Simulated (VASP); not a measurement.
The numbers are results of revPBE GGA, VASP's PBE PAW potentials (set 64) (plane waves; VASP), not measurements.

VASP input:

POSCAR:
```
Cd
1.0
  1.5457764092  -2.6773636079   0.0000000000
  1.5457764092   2.6773636079   0.0000000000
  0.0000000000   0.0000000000   5.7702112327
Cd
2
direct
  0.3333330000   0.6666670000   0.2500000000
  0.6666670000   0.3333330000   0.7500000000
```

File KPOINTS:
```
Regular mesh
0
Gamma
 12 12 6
0 0 0
```

### INCAR
```
SYSTEM = Cd
PREC = Accurate; ENCUT = 520; LREAL = .FALSE.
LASPH = .TRUE.
EDIFF = 1E-6; NELM = 100; ALGO = Normal
LMAXMIX = 4
ISMEAR = 1; SIGMA = 0.1
GGA = RE
IBRION = 2; NSW = 60; ISIF = 3
EDIFFG = -0.01
LWAVE = .FALSE.; LCHARG = .FALSE.
```

POTCAR, in this order: Cd (PBE.64 set). Program: vasp_std.

The run wrote:

**OSZICAR**
```
       N       E                     dE             d eps       ncg     rms          rms(c)
DAV:   1     0.165051455225E+03    0.16505E+03   -0.13147E+04  2440   0.147E+03
DAV:   2     0.271077936770E+01   -0.16234E+03   -0.15890E+03  2480   0.368E+02
DAV:   3    -0.874919779464E+00   -0.35857E+01   -0.35810E+01  3096   0.646E+01
DAV:   4    -0.879375611834E+00   -0.44558E-02   -0.44557E-02  2776   0.202E+00
DAV:   5    -0.879389028733E+00   -0.13417E-04   -0.13417E-04  3120   0.101E-01    0.362E+00
DAV:   6    -0.831166993144E+00    0.48222E-01   -0.18422E-01  2584   0.528E+00    0.297E+00
DAV:   7    -0.834933823171E+00   -0.37668E-02   -0.25184E-02  2800   0.161E+00    0.136E+00
DAV:   8    -0.836991038965E+00   -0.20572E-02   -0.37647E-03  2672   0.811E-01    0.893E-02
DAV:   9    -0.837111331552E+00   -0.12029E-03   -0.66142E-05  3064   0.821E-02    0.378E-02
DAV:  10    -0.837144812918E+00   -0.33481E-04   -0.37664E-05  2664   0.703E-02    0.360E-03
DAV:  11    -0.837144687393E+00    0.12552E-06   -0.54152E-08  1864   0.237E-03
   1 F= -.83714469E+00 E0= -.83675373E+00  d E =-.837145E+00
       N       E                     dE             d eps       ncg     rms          rms(c)
DAV:   1    -0.892951432938E+00   -0.55807E-01   -0.21578E+00  2536   0.136E+01    0.112E+00
DAV:   2    -0.860003862426E+00    0.32948E-01   -0.27110E-02  2608   0.224E+00    0.610E-01
DAV:   3    -0.845834956342E+00    0.14169E-01   -0.17550E-02  2600   0.129E+00    0.218E-01
DAV:   4    -0.845369180279E+00    0.46578E-03   -0.23374E-03  2792   0.527E-01    0.115E-01
DAV:   5    -0.845357502392E+00    0.11678E-04   -0.83584E-05  2688   0.111E-01    0.325E-02
DAV:   6    -0.845352266872E+00    0.52355E-05   -0.25434E-05  2616   0.647E-02    0.597E-03
DAV:   7    -0.845352360265E+00   -0.93393E-07   -0.29949E-07  1368   0.647E-03
   2 F= -.84535236E+00 E0= -.84554225E+00  d E =-.820767E-02
       N       E                     dE             d eps       ncg     rms          rms(c)
DAV:   1    -0.952502047663E+00   -0.10715E+00   -0.45513E+00  2536   0.196E+01    0.162E+00
DAV:   2    -0.884058943256E+00    0.68443E-01   -0.56962E-02  2600   0.316E+00    0.881E-01
DAV:   3    -0.853512188441E+00    0.30547E-01   -0.39057E-02  2616   0.188E+00    0.314E-01
DAV:   4    -0.852507422845E+00    0.10048E-02   -0.49663E-03  2728   0.763E-01    0.170E-01
DAV:   5    -0.852482022024E+00    0.25401E-04   -0.16932E-04  2728   0.152E-01    0.448E-02
DAV:   6    -0.852474643482E+00    0.73785E-05   -0.44626E-05  2624   0.855E-02    0.768E-03
DAV:   7    -0.852474648520E+00   -0.50381E-08   -0.42697E-07  1424   0.729E-03
   3 F= -.85247465E+00 E0= -.85228711E+00  d E =-.153300E-01
       N       E                     dE             d eps       ncg     rms          rms(c)
DAV:   1    -0.124957580836E+01   -0.39710E+00   -0.17798E+01  2536   0.387E+01    0.322E+00
DAV:   2    -0.972340931283E+00    0.27723E+00   -0.24176E-01  2600   0.600E+00    0.174E+00
DAV:   3    -0.850804526453E+00    0.12154E+00   -0.15634E-01  2528   0.348E+00    0.615E-01
DAV:   4    -0.845737663092E+00    0.50669E-02   -0.19708E-02  2720   0.144E+00    0.352E-01
DAV:   5    -0.845666578940E+00    0.71084E-04   -0.44240E-04  2728   0.224E-01    0.441E-02
DAV:   6    -0.845657815945E+00    0.87630E-05   -0.39322E-05  2736   0.725E-02    0.714E-03
DAV:   7    -0.845657973920E+00   -0.15797E-06   -0.12538E-06  1624   0.129E-02
   4 F= -.84565797E+00 E0= -.84582910E+00  d E =-.851329E-02
       N       E                     dE             d eps       ncg     rms          rms(c)
DAV:   1    -0.108042717038E+01   -0.23477E+00   -0.10216E+01  2560   0.292E+01    0.234E+00
DAV:   2    -0.924474013208E+00    0.15595E+00   -0.10116E-01  2600   0.394E+00    0.133E+00
DAV:   3    -0.853182354072E+00    0.71292E-01   -0.11791E-01  2576   0.333E+00    0.415E-01
DAV:   4    -0.853745684148E+00   -0.56333E-03   -0.98644E-03  2664   0.132E+00    0.267E-01
DAV:   5    -0.853698818954E+00    0.46865E-04   -0.34768E-04  2632   0.243E-01    0.107E-01
DAV:   6    -0.853658621337E+00    0.40198E-04   -0.15259E-04  2600   0.151E-01    0.201E-02
DAV:   7    -0.853658798906E+00   -0.17757E-06   -0.21438E-06  2104   0.159E-02
   5 F= -.85365880E+00 E0= -.85339108E+00  d E =-.165141E-01
       N       E                     dE             d eps       ncg     rms          rms(c)
DAV:   1    -0.857952526527E+00   -0.42939E-02   -0.18724E-01  2592   0.397E+00    0.323E-01
DAV:   2    -0.855118390047E+00    0.28341E-02   -0.20967E-03  2592   0.621E-01    0.179E-01
DAV:   3    -0.853817249355E+00    0.13011E-02   -0.18679E-03  2600   0.409E-01    0.600E-02
DAV:   4    -0.853801270334E+00    0.15979E-04   -0.19503E-04  2672   0.164E-01    0.349E-02
DAV:   5    -0.853800315560E+00    0.95477E-06   -0.88930E-06  2704   0.367E-02
   6 F= -.85380032E+00 E0= -.85361587E+00  d E =-.166556E-01
       N       E                     dE             d eps       ncg     rms          rms(c)
DAV:   1    -0.854006867364E+00   -0.20560E-03   -0.97368E-03  2568   0.905E-01    0.729E-02
DAV:   2    -0.853857868654E+00    0.14900E-03   -0.10523E-04  2576   0.138E-01    0.405E-02
DAV:   3    -0.853790647360E+00    0.67221E-04   -0.99565E-05  2576   0.949E-02    0.136E-02
DAV:   4    -0.853790861600E+00   -0.21424E-06   -0.99944E-06  2712   0.381E-02
   7 F= -.85379086E+00 E0= -.85358488E+00  d E =-.166462E-01
       N       E                     dE             d eps       ncg     rms          rms(c)
DAV:   1    -0.867188820684E+00   -0.13398E-01   -0.26586E-01  2440   0.671E+00    0.875E-01
DAV:   2    -0.854994044506E+00    0.12195E-01   -0.34427E-02  2440   0.246E+00    0.252E-01
DAV:   3    -0.854186712852E+00    0.80733E-03   -0.16415E-03  2552   0.453E-01    0.214E-01
DAV:   4    -0.853972779198E+00    0.21393E-03   -0.16305E-04  2576   0.979E-02    0.171E-02
DAV:   5    -0.853971771601E+00    0.10076E-05   -0.40675E-06  2288   0.199E-02    0.106E-02
DAV:   6    -0.853972392174E+00   -0.62057E-06   -0.21958E-06  1552   0.154E-02
   8 F= -.85397239E+00 E0= -.85375683E+00  d E =-.181531E-03
       N       E                     dE             d eps       ncg     rms          rms(c)
DAV:   1    -0.854215059901E+00   -0.24329E-03   -0.47997E-03  2432   0.896E-01    0.116E-01
DAV:   2    -0.853986399258E+00    0.22866E-03   -0.64027E-04  2440   0.336E-01    0.330E-02
DAV:   3    -0.853973235599E+00    0.13164E-04   -0.29911E-05  2512   0.606E-02    0.278E-02
DAV:   4    -0.853973722155E+00   -0.48656E-06   -0.29931E-06  1952   0.133E-02
   9 F= -.85397372E+00 E0= -.85375931E+00  d E =-.182861E-03
```

**OUTCAR**
```
------------------------ aborting loop because EDIFF is reached ----------------------------------------
  FORCE on cell =-STRESS in cart. coord.  units (eV):
  Direction    XX          YY          ZZ          XY          YZ          ZX
  --------------------------------------------------------------------------------------
  Total       -0.0153977     -0.0153977      0.0156811      0.0000000      0.0000000      0.0000000
  in kB       -0.5091383     -0.5091384      0.5185088      0.0000000      0.0000000      0.0000000
  external PRESSURE =      -0.1665893 kB  Pullay stress =       0.0000000 kB
  volume of cell :       48.45
      direct lattice vectors                 reciprocal lattice vectors
     1.521772574 -2.635787730  0.000000000     0.328564208 -0.189696611 -0.000000000
     1.521772574  2.635787730 -0.000000000     0.328564208  0.189696611 -0.000000000
     0.000000000 -0.000000000  6.040034990     0.000000000  0.000000000  0.165561955
 POSITION                                       TOTAL-FORCE (eV/Angst)
 -----------------------------------------------------------------------------------
      1.52177      0.87860      1.51001        -0.000000      0.000000     -0.000000
      1.52177     -0.87860      4.53003         0.000000     -0.000000      0.000000
 -----------------------------------------------------------------------------------
    total drift:                                0.000013      0.000213      0.000001
  FREE ENERGIE OF THE ION-ELECTRON SYSTEM (eV)
  ---------------------------------------------------
  free  energy   TOTEN  =        -0.8539737222 eV

  energy  without entropy=       -0.8533304739  energy(sigma->0) =       -0.85375931

 reached required accuracy - stopping structural energy minimisation
```
(Selected blocks of OUTCAR.)

CONTCAR:
```
Cd
   1.00000000000000
     1.5217725736711469   -2.6357877297490102    0.0000000000000000
     1.5217725736711469    2.6357877297490102   -0.0000000000000000
     0.0000000000000000   -0.0000000000000000    6.0400349903420292
  Cd
     2
Direct
     0.3333330000000032    0.6666669999999968    0.2500000000000000
     0.6666669999999968    0.3333330000000032    0.7500000000000000
```

The crystal is elemental Cd in the hcp structure. This run relaxes it. Symmetry was kept, so distortions that lower it aren't found. The start is the result of an earlier pass, yet c still grows from 5.77 to 6.04 Å while a shrinks. The energy of hcp Cd changes little with c/a, so the final cell can depend on the k-mesh and the stopping threshold, which weren't varied here.
